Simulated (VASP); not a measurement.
# ReTc3 (Pm-3m) in VASP: a series of runs

The runs below take ReTc3 through single point, relaxation of cell and atoms, with r2SCAN.

Program: VASP 6.6.1. These are calculated values, not measurements. Logs are shortened: lines on timing, memory, paths and dates and some standing lists are left out, and cuts for length are marked.

## 1. The cell of the first run

The structure is cubic, space group Pm-3m (No. 221). Conventional cell: a = 3.861 Å, b = 3.861 Å, c = 3.861 Å, α = 90.00°, β = 90.00°, γ = 90.00°. Within 3.6 Å of Re (site symmetry m-3m) lie 12 Tc at 2.73 Å. Within 3.6 Å of Tc (site symmetry 4/mmm) lie 4 Re at 2.73 Å and 8 Tc at 2.73 Å.

## 2. Single point, r2SCAN

The input, POSCAR:

```
ReTc3
1.0
    3.8611024234      0.0000000000      0.0000000000
    0.0000000000      3.8611024234      0.0000000000
    0.0000000000      0.0000000000      3.8611024234
Re Tc
1 3
Direct
    0.0000000000      0.0000000000      0.0000000000
    0.0000000000      0.5000000000      0.5000000000
    0.5000000000      0.0000000000      0.5000000000
    0.5000000000      0.5000000000      0.0000000000
```

The input, INCAR.step1:

```
ALGO = Normal
EDIFF = 1E-4
ENCUT = 520
GGA = PE
ISMEAR = 0
LASPH = T
LCHARG = F
LREAL = F
LWAVE = T
NBANDS = 31
NELM = 60
PREC = Accurate
SIGMA = 0.1
```

The input, INCAR.step2:

```
ALGO = Normal
EDIFF = 1E-6
ENCUT = 520
ISIF = 2
ISMEAR = 0
ISTART = 1
LASPH = T
LCHARG = F
LMIXTAU = T
LREAL = F
LWAVE = F
METAGGA = R2SCAN
NBANDS = 31
NELM = 60
PREC = Accurate
SIGMA = 0.1
```

The input, KPOINTS:

```
k-points
0
Gamma
  6 6 6
```

Potentials or basis: VASP PAW PBE potentials, release 64 (Re, Tc_pv).

Command:

```console
$ cat potpaw_PBE.64/Re/POTCAR potpaw_PBE.64/Tc_pv/POTCAR > POTCAR
$ cp INCAR.step1 INCAR
$ mpirun -np 1 vasp_std > vasp.out
$ cp INCAR.step2 INCAR
$ mpirun -np 1 vasp_std > vasp.out
```

OUTCAR:

```text
EDIFF = 1E-6
   ENCUT = 520
   ISIF = 2
   ISMEAR = 0
   ISTART = 1
   LASPH = T
   LREAL = F
   METAGGA = R2SCAN
   NELM = 60
   PREC = Accurate

 ion  position               nearest neighbor table
   1  0.000  0.000  0.000-   2 2.73   3 2.73   4 2.73   2 2.73   3 2.73   2 2.73   4 2.73   2 2.73
                             3 2.73   4 2.73   3 2.73   4 2.73
   2  0.000  0.500  0.500-   1 2.73   3 2.73   4 2.73   1 2.73   4 2.73   1 2.73   3 2.73   1 2.73
                             3 2.73   4 2.73   4 2.73   3 2.73
   3  0.500  0.000  0.500-   1 2.73   2 2.73   4 2.73   1 2.73   4 2.73   2 2.73   4 2.73   4 2.73
                             1 2.73   2 2.73   1 2.73   2 2.73
   4  0.500  0.500  0.000-   1 2.73   2 2.73   3 2.73   2 2.73   3 2.73   1 2.73   3 2.73   3 2.73
                             1 2.73   2 2.73   2 2.73   1 2.73

  LATTYP: Found a simple cubic cell.
 ALAT       =     3.8611024234

  Lattice vectors:

 A1 = (   3.8611024234,   0.0000000000,   0.0000000000)
 A2 = (   0.0000000000,   3.8611024234,   0.0000000000)
 A3 = (   0.0000000000,   0.0000000000,   3.8611024234)

Analysis of symmetry for initial positions (statically):
=====================================================================
 Subroutine PRICEL returns:
 Original cell was already a primitive cell.

 Routine SETGRP: Setting up the symmetry group for a
 simple cubic supercell.

 Subroutine GETGRP returns: Found 48 space group operations
 (whereof 48 operations were pure point group operations)
 out of a pool of 48 trial point group operations.

The static configuration has the point symmetry O_h .

Analysis of symmetry for dynamics (positions and initial velocities):
=====================================================================
 Subroutine PRICEL returns:
 Original cell was already a primitive cell.

 Routine SETGRP: Setting up the symmetry group for a
 simple cubic supercell.

 Subroutine GETGRP returns: Found 48 space group operations
 (whereof 48 operations were pure point group operations)
 out of a pool of 48 trial point group operations.

The dynamic configuration has the point symmetry O_h .

 Subroutine INISYM returns: Found 48 space group operations
 (whereof 48 operations are pure point group operations),
 and found     1 'primitive' translations

----------------------------------------------------------------------------------------

                                     Primitive cell

  volume of cell :      57.5617

  direct lattice vectors                    reciprocal lattice vectors
     3.861102423  0.000000000  0.000000000     0.258993389  0.000000000  0.000000000
     0.000000000  3.861102423  0.000000000     0.000000000  0.258993389  0.000000000
     0.000000000  0.000000000  3.861102423     0.000000000  0.000000000  0.258993389

  length of vectors
     3.861102423  3.861102423  3.861102423     0.258993389  0.258993389  0.258993389

  position of ions in fractional coordinates (direct lattice)
     0.000000000  0.000000000  0.000000000
     0.000000000  0.500000000  0.500000000
     0.500000000  0.000000000  0.500000000
     0.500000000  0.500000000  0.000000000

  ion indices of the primitive-cell ions
   primitive index   ion index
                 1           1
                 2           2
                 3           3
                 4           4

----------------------------------------------------------------------------------------

 KPOINTS: k-points

Automatic generation of k-mesh.
 Grid dimensions read from file:
 generate k-points for:    6    6    6

 Generating k-lattice:

  Cartesian coordinates                     Fractional coordinates (reciprocal lattice)
     0.043165565  0.000000000  0.000000000     0.166666667  0.000000000  0.000000000
     0.000000000  0.043165565  0.000000000     0.000000000  0.166666667  0.000000000
     0.000000000  0.000000000  0.043165565     0.000000000  0.000000000  0.166666667

  Length of vectors
     0.043165565  0.043165565  0.043165565

  Shift w.r.t. Gamma in fractional coordinates (k-lattice)
     0.000000000  0.000000000  0.000000000

 Subroutine IBZKPT returns following result:
 ===========================================

 Found     20 irreducible k-points:

 Following reciprocal coordinates:
            Coordinates               Weight
  0.000000  0.000000  0.000000      1.000000
  0.166667  0.000000  0.000000      6.000000
  0.333333  0.000000  0.000000      6.000000
  0.500000  0.000000  0.000000      3.000000
  0.166667  0.166667  0.000000     12.000000
  0.333333  0.166667  0.000000     24.000000
[... 12 lines left out ...]
  0.500000  0.500000  0.333333      6.000000
  0.500000  0.500000  0.500000      1.000000
   k-points           NKPTS =     20   k-points in BZ     NKDIM =     20   number of bands    NBANDS=     31
   number of dos      NEDOS =    301   number of ions     NIONS =      4
   total plane-waves  NPLWV =  27000
   dimension x,y,z NGX =    30 NGY =   30 NGZ =   30
   dimension x,y,z NGXF=    60 NGYF=   60 NGZF=   60
   ions per type =               1   3
   NGX,Y,Z   is equivalent  to a cutoff of  12.92, 12.92, 12.92 a.u.
   NGXF,Y,Z  is equivalent  to a cutoff of  25.83, 25.83, 25.83 a.u.
 SYSTEM =  unknown system
   PREC   = accura    normal or accurate (medium, high low for compatibility)
   ISTART =      1    job   : 0-new  1-cont  2-samecut
   ICHARG =      0    charge: 1-file 2-atom 10-const
   ISPIN  =      1    spin polarized calculation?
   LNONCOLLINEAR =      F non collinear calculations
   LSORBIT =      F    spin-orbit coupling
   LASPH  =      T    aspherical Exc in radial PAW
   ENCUT  =  520.0 eV  38.22 Ry    6.18 a.u.   7.18  7.18  7.18*2*pi/ulx,y,z
   NELM   =     60;   NELMIN=  2; NELMDL=  0     # of ELM steps
   EDIFF  = 0.1E-05   stopping-criterion for ELM
   LREAL  =      F    real-space projection
   EDIFFG = 0.1E-04   stopping-criterion for IOM
   NSW    =      0    number of steps for IOM
   IBRION =     -1    ionic relax: 0-MD 1-quasi-New 2-CG
   NFREE  =      0    steps in history (QN), initial steepest desc. (CG)
   ISIF   =      2    stress and relaxation
   ISYM   =      2    0-nonsym 1-usesym 2-fastsym
   POTIM  = 0.5000    time-step for ionic-motion
   TEBEG  =    0.0;   TEEND  =   0.0 temperature during run
   PSTRESS=    0.0 pullay stress
   NELECT =      46.0000    total number of electrons
   NUPDOWN=      -1.0000    fix difference up-down
   EMIN   =  10.00;   EMAX   =-10.00  energy-range for DOS
   EFERMI =   0.00;   METHOD = LEGACY
   ISMEAR =     0;   SIGMA  =   0.10  broadening in eV -4-tet -1-fermi 0-gaus
   EFERMI_NEDOS =   21; number of points for ismear=-14 and -15
   IALGO  =     38    algorithm
   IMIX   =      4    mixing-type and parameters
     AMIX     =   0.40;   BMIX     =  1.00
     AMIX_MAG =   1.60;   BMIX_MAG =  1.00
  volume/ion in A,a.u.               =      14.39        97.11
  Fermi-wavevector in a.u.,A,eV,Ry     =   1.519204  2.870879 31.401989  2.307981
  Thomas-Fermi vector in A             =   2.628221
   LORBIT       =      0    0 simple, 1 ext, 2 COOP (PROOUT), +10 PAW based schemes
   METAGGA = R2SCAN    functional components
   LHFCALC =     F    Hartree Fock is set to
   AEXX    =    0.0000 exact exchange contribution
   IVDW    =     0    specifies the selected vdW correction
   LEPSILON=     F    determine dielectric tensor
   LRPA    =     F    only Hartree local field effects (RPA)
 non-spin polarized calculation
 Gauss-broadening in eV      SIGMA  =   0.10
  energy-cutoff  :      520.00
  volume of cell :       57.56
 maximum number of plane-waves:      1596
 NGX is ok and might be reduce to    30
   NGX = 15   NGY = 15   NGZ = 15

 number of electron      46.0000000 magnetization

 Free energy of the ion-electron system (eV)
  ---------------------------------------------------
  ext. energy  EPLUGINS =         0.00000000
  ---------------------------------------------------
  free energy    TOTEN  =      -130.10863766 eV

  energy without entropy =     -130.08934558  energy(sigma->0) =     -130.09899162

 E-fermi :  11.5594     XC(G=0): -15.1057

 val. band max:       11.5469622150   @ k =   0.3333   0.1667   0.0000
 cond. band min:      11.5661206147   @ k =   0.5000   0.3333   0.0000
 fundamental gap:      0.0191583996
 Fermi energy:        11.5594239381

 k-point     1 :       0.0000    0.0000    0.0000
  band No.  band energies     occupation
      1     -29.1008      2.00000
      2     -29.1008      2.00000
      3     -29.1008      2.00000
      4     -28.5494      2.00000
      5     -28.5494      2.00000
      6     -28.5494      2.00000
[... 23 lines left out ...]
     30      15.2743      0.00000
     31      15.7380      0.00000

 k-point     2 :       0.1667    0.0000    0.0000
  band No.  band energies     occupation
      1     -29.0686      2.00000
      2     -29.0686      2.00000
      3     -29.0499      2.00000
      4     -28.5619      2.00000
      5     -28.5619      2.00000
      6     -28.5550      2.00000
[... 23 lines left out ...]
     30      15.1043      0.00000
     31      15.7369      0.00000

 k-point     3 :       0.3333    0.0000    0.0000
  band No.  band energies     occupation
      1     -28.9914      2.00000
      2     -28.9914      2.00000
      3     -28.9065      2.00000
      4     -28.5993      2.00000
      5     -28.5993      2.00000
      6     -28.5665      2.00000
[... 23 lines left out ...]
     30      15.1075      0.00000
     31      15.7358      0.00000

 k-point     4 :       0.5000    0.0000    0.0000
  band No.  band energies     occupation
      1     -28.9413      2.00000
      2     -28.9413      2.00000
      3     -28.7409      2.00000
      4     -28.6299      2.00000
      5     -28.6299      2.00000
      6     -28.6296      2.00000
[... 499 lines left out ...]
     30      14.7274      0.00000
     31      14.7723      0.00000

 k-point    19 :       0.5000    0.5000    0.3333
  band No.  band energies     occupation
      1     -29.3327      2.00000
      2     -29.0337      2.00000
      3     -28.9765      2.00000
      4     -28.9765      2.00000
      5     -28.2967      2.00000
      6     -28.2967      2.00000
[... 23 lines left out ...]
     30      15.5816      0.00000
     31      15.5816      0.00000

 k-point    20 :       0.5000    0.5000    0.5000
  band No.  band energies     occupation
      1     -29.3998      2.00000
      2     -29.0277      2.00000
      3     -29.0277      2.00000
      4     -29.0277      2.00000
      5     -28.2426      2.00000
      6     -28.2426      2.00000
[... 23 lines left out ...]
     30      14.9713      0.00000
     31      14.9798      0.00000

------------------------ aborting loop because EDIFF is reached ----------------------------------------

  FORCE on cell =-STRESS in cart. coord.  units (eV):
  Direction    XX          YY          ZZ          XY          YZ          ZX
  --------------------------------------------------------------------------------------
  -------------------------------------------------------------------------------------
  Total        0.1859610      0.1859610      0.1859610      0.0000000      0.0000000      0.0000000
  in kB        5.1760506      5.1760506      5.1760506      0.0000000      0.0000000      0.0000000
  external PRESSURE =       5.1760506 kB  Pullay stress =       0.0000000 kB

 VOLUME and BASIS-vectors are now :
 -----------------------------------------------------------------------------
  energy-cutoff  :      520.00
  volume of cell :       57.56
      direct lattice vectors                 reciprocal lattice vectors
     3.861102423  0.000000000  0.000000000     0.258993389  0.000000000  0.000000000
     0.000000000  3.861102423  0.000000000     0.000000000  0.258993389  0.000000000
     0.000000000  0.000000000  3.861102423     0.000000000  0.000000000  0.258993389

 POSITION                                       TOTAL-FORCE (eV/Angst)
 -----------------------------------------------------------------------------------
      0.00000      0.00000      0.00000         0.000000      0.000000      0.000000
      0.00000      1.93055      1.93055         0.000000      0.000000      0.000000
      1.93055      0.00000      1.93055         0.000000      0.000000      0.000000
      1.93055      1.93055      0.00000         0.000000      0.000000      0.000000
 -----------------------------------------------------------------------------------
    total drift:                                0.000000      0.000000     -0.000000

  FREE ENERGIE OF THE ION-ELECTRON SYSTEM (eV)
  ---------------------------------------------------
  free  energy   TOTEN  =      -130.1086376559 eV

  energy  without entropy=     -130.0893455771  energy(sigma->0) =     -130.09899162
```

Run time: 3.5 min. Hardware: 1 thread of Oxide Virtual Turin-like, shared host; peak memory 0.15 GiB.

What came out:

* Free energy: -130.1086 eV
* Pressure: 0.5 GPa
* Band gap on the k mesh: zero (bands 23 and 24 overlap by 4.52 eV)

Levels at points of the mesh, in eV from the Fermi level:
```tsv
k point	band 19	band 20	band 21	band 22	band 23	band 24	band 25	band 26
(0.00, 0.00, 0.00)	-1.93	1.02	1.02	2.95	3.41	3.41	3.54	3.54
(0.50, 0.00, 0.00)	-3.08	-0.95	-0.88	0.10	0.10	0.33	0.33	0.33
(0.50, 0.50, 0.00)	-2.85	-2.85	-2.73	-0.48	-0.47	-0.47	-0.18	0.58
(0.50, 0.50, 0.50)	-2.05	-2.05	-2.05	0.87	0.87	0.87	1.19	2.97
```

Caveat: the PAW data sets were made with another functional, which shifts forces and pressure a little; spin-orbit coupling is left out, which moves the levels of the heavy elements.

## 3. Relaxation of cell and atoms, r2SCAN

The input, POSCAR:

```
ReTc3
1.0
    3.8600000000      0.0000000000      0.0000000000
    0.0000000000      3.8600000000      0.0000000000
    0.0000000000      0.0000000000      3.8600000000
Re Tc
1 3
Direct
    0.0000000000      0.0000000000      0.0000000000
    0.0000000000      0.5000000000      0.5000000000
    0.5000000000      0.0000000000      0.5000000000
    0.5000000000      0.5000000000      0.0000000000
```

The input, INCAR.step1:

```
SYSTEM = ReTc3
PREC = Accurate
ENCUT = 600
ISMEAR = 0
SIGMA = 0.1
LREAL = .False.
LASPH = .True.
NELM = 100
GGA = PE
ALGO = Normal
EDIFF = 1E-4
LWAVE = .True.
LCHARG = .False.
```

The input, INCAR.step2:

```
SYSTEM = ReTc3
PREC = Accurate
ENCUT = 600
EDIFF = 1E-7
ISMEAR = 0
SIGMA = 0.1
LREAL = .False.
LASPH = .True.
NELM = 100
ALGO = Normal
ISIF = 3
LWAVE = .False.
LCHARG = .False.
METAGGA = R2SCAN
LMIXTAU = .True.
IBRION = 2
NSW = 60
EDIFFG = -0.01
ISTART = 1
```

The input, KPOINTS:

```
Automatic mesh
0
Gamma
  6 6 6
  0 0 0
```

Potentials or basis: VASP PAW PBE potentials, release 64 (Re, Tc_pv).

Command:

```console
$ cat potpaw_PBE.64/Re/POTCAR potpaw_PBE.64/Tc_pv/POTCAR > POTCAR
$ cp INCAR.step1 INCAR
$ mpirun -np 1 vasp_std > vasp.out
$ cp INCAR.step2 INCAR
$ mpirun -np 1 vasp_std > vasp.out
```

OUTCAR:

```text
SYSTEM = ReTc3
   PREC = Accurate
   ENCUT = 600
   EDIFF = 1E-7
   ISMEAR = 0
   LREAL = .False.
   LASPH = .True.
   NELM = 100
   ISIF = 3
   METAGGA = R2SCAN
   IBRION = 2
   NSW = 60
   EDIFFG = -0.01
   ISTART = 1

 ion  position               nearest neighbor table
   1  0.000  0.000  0.000-   2 2.73   3 2.73   4 2.73   2 2.73   3 2.73   2 2.73   4 2.73   2 2.73
                             3 2.73   4 2.73   3 2.73   4 2.73
   2  0.000  0.500  0.500-   1 2.73   3 2.73   4 2.73   1 2.73   4 2.73   1 2.73   3 2.73   1 2.73
                             3 2.73   4 2.73   4 2.73   3 2.73
   3  0.500  0.000  0.500-   1 2.73   2 2.73   4 2.73   1 2.73   4 2.73   2 2.73   4 2.73   4 2.73
                             1 2.73   2 2.73   1 2.73   2 2.73
   4  0.500  0.500  0.000-   1 2.73   2 2.73   3 2.73   2 2.73   3 2.73   1 2.73   3 2.73   3 2.73
                             1 2.73   2 2.73   2 2.73   1 2.73

  LATTYP: Found a simple cubic cell.
 ALAT       =     3.8600000000

[... 189 lines left out ...]
  Total        0.3772132      0.3772132      0.3772132      0.0000000      0.0000000      0.0000000
  in kB       10.5083756     10.5083756     10.5083756      0.0000000      0.0000000      0.0000000
  external PRESSURE =      10.5083756 kB  Pullay stress =       0.0000000 kB
[... 63 lines left out ...]
--------------------------------------- Ionic step        3  -------------------------------------------

 number of electron      46.0000005 magnetization

 Free energy of the ion-electron system (eV)
  ---------------------------------------------------
  ext. energy  EPLUGINS =         0.00000000
  ---------------------------------------------------
  free energy    TOTEN  =      -130.11197196 eV

  energy without entropy =     -130.09259980  energy(sigma->0) =     -130.10228588

 E-fermi :  11.5248     XC(G=0): -15.0918

 val. band max:       11.5127389481   @ k =   0.3333   0.1667   0.0000
 cond. band min:      11.5317732285   @ k =   0.5000   0.3333   0.0000
 fundamental gap:      0.0190342804
 Fermi energy:        11.5247572747

 k-point     1 :       0.0000    0.0000    0.0000
  band No.  band energies     occupation
      1     -29.1318      2.00000
      2     -29.1318      2.00000
      3     -29.1318      2.00000
      4     -28.5844      2.00000
      5     -28.5844      2.00000
      6     -28.5844      2.00000
[... 620 lines left out ...]
  FREE ENERGIE OF THE ION-ELECTRON SYSTEM (eV)
  ---------------------------------------------------
  free  energy   TOTEN  =      -130.1119719557 eV

  energy  without entropy=     -130.0925998015  energy(sigma->0) =     -130.10228588

 reached required accuracy - stopping structural energy minimisation
```

Run time: 8.6 min. Hardware: 1 thread of Oxide Virtual Turin-like, shared host; peak memory 0.18 GiB.

What came out:

```yaml
Free_energy: -130.1120 eV
Relaxed_volume: 14.42 Å³/atom
Relaxed_cell: a = 3.864 Å, b = 3.864 Å, c = 3.864 Å, α = 90.00°, β = 90.00°, γ = 90.00°
Space_group_after_relaxing_to_0.1_Å: Pm-3m (No. 221)
Energy_gained_by_relaxing: 0.1 meV/atom
Ionic_steps: 3
Pressure_after_relaxing: 0.0 GPa
Band_gap_on_the_k_mesh: zero (bands 23 and 24 overlap by 4.51 eV)
```

Step by step:
| step | energy change (eV) | largest force (eV/Å) | pressure (GPa) | volume (Å³) |
| --- | --- | --- | --- | --- |
| 1 | 0.0000 | 0.0000 | 1.05 | 57.51 |
| 2 | 0.0063 | 0.0000 | -3.51 | 58.30 |
| 3 | -0.0006 | 0.0000 | 0.02 | 57.69 |

Final structure:
```
Re Tc
1.0
     3.86388    0.00000    0.00000
     0.00000    3.86388    0.00000
     0.00000    0.00000    3.86388
Re Tc
1 3
Direct
  0.00000 0.00000 0.00000
  0.00000 0.50000 0.50000
  0.50000 0.00000 0.50000
  0.50000 0.50000 0.00000
```

Caveat: the PAW data sets were made with another functional, which shifts forces and pressure a little; spin-orbit coupling is left out, which moves the levels of the heavy elements.
